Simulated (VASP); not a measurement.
# SiHBr: screened Coulomb integrals of an active space by constrained RPA, by functional

SiHBr, molecule in box, 3 atoms in the cell.

| Functional | Screened Coulomb integral, mean over all pairs of target states (eV) | Bare Coulomb integral, mean over all pairs (eV) | Screened exchange between different states, mean (eV) | Bare exchange between different states, mean (eV) | Time (s) |
|---|---|---|---|---|---|
| PBE | 6.89 | 8.40 | 0.38 | 0.67 | 135 |
| LDA | 6.89 | 8.41 | 0.38 | 0.66 | 97 |
| r2SCAN | 7.07 | 8.50 | 0.42 | 0.72 | 363 |
| PBE0 | 7.07 | 8.35 | 0.42 | 0.69 | 247 |

## Input of the first row

INCAR.step1:
```
SYSTEM = SiHBr
ENCUT = 420
PREC = Accurate
ISMEAR = -1
SIGMA = 0.02
LASPH = .True.
EDIFF = 1E-7
GGA = PE
ALGO = Normal
NELM = 150
LWAVE = .True.
LCHARG = .False.
```

INCAR.step2, as INCAR.step1 but for:
```
- NELM = 150
+ NELM = 40
+ NELMIN = 12
+ NBANDS = 366
+ LOPTICS = .True.
```

INCAR.step3:
```
SYSTEM = SiHBr
ENCUT = 420
PREC = Accurate
ISMEAR = -1
SIGMA = 0.02
LASPH = .True.
GGA = PE
ALGO = CRPA
NBANDS = 368
ENCUTGW = 80
PRECFOCK = Fast
LOCALIZED_BASIS = BLOCH
LWAVE = .False.
LCHARG = .False.
NCRPA_BANDS = 6 7
NTARGET_STATES = 6 7
```

KPOINTS:
```
k-points
0
Gamma
  1 1 1
```

POSCAR:
```
SiHBr
1.0
   11.0700000000      0.0000000000      0.0000000000
    0.0000000000     10.5100000000      0.0000000000
    0.0000000000      0.0000000000     10.2800000000
Si Br H
1 1 1
Direct
    0.4158446200      0.5718458600      0.4574416300
    0.5934056000      0.5603901000      0.5622568100
    0.4065944000      0.4281541400      0.4377431900
```

Commands (each step's output is kept before the next begins):
```
cat potpaw_PBE.64/Si_GW/POTCAR potpaw_PBE.64/Br_GW/POTCAR potpaw_PBE.64/H_GW/POTCAR > POTCAR
cp INCAR.step1 INCAR
mpirun -np 8 vasp_std > vasp.out
cp INCAR.step2 INCAR
mpirun -np 8 vasp_std > vasp.out
cp INCAR.step3 INCAR
mpirun -np 8 vasp_std > vasp.out
```

Changes of the last row against the first:
```
(all steps)
+ LHFCALC = True
+ AEXX = 0.25
```

VASP 6.6.1 took 135 s on 8 cores (Intel Xeon Platinum 8259CL @ 2.50GHz (Skylake/Cascade Lake)), a shared host.
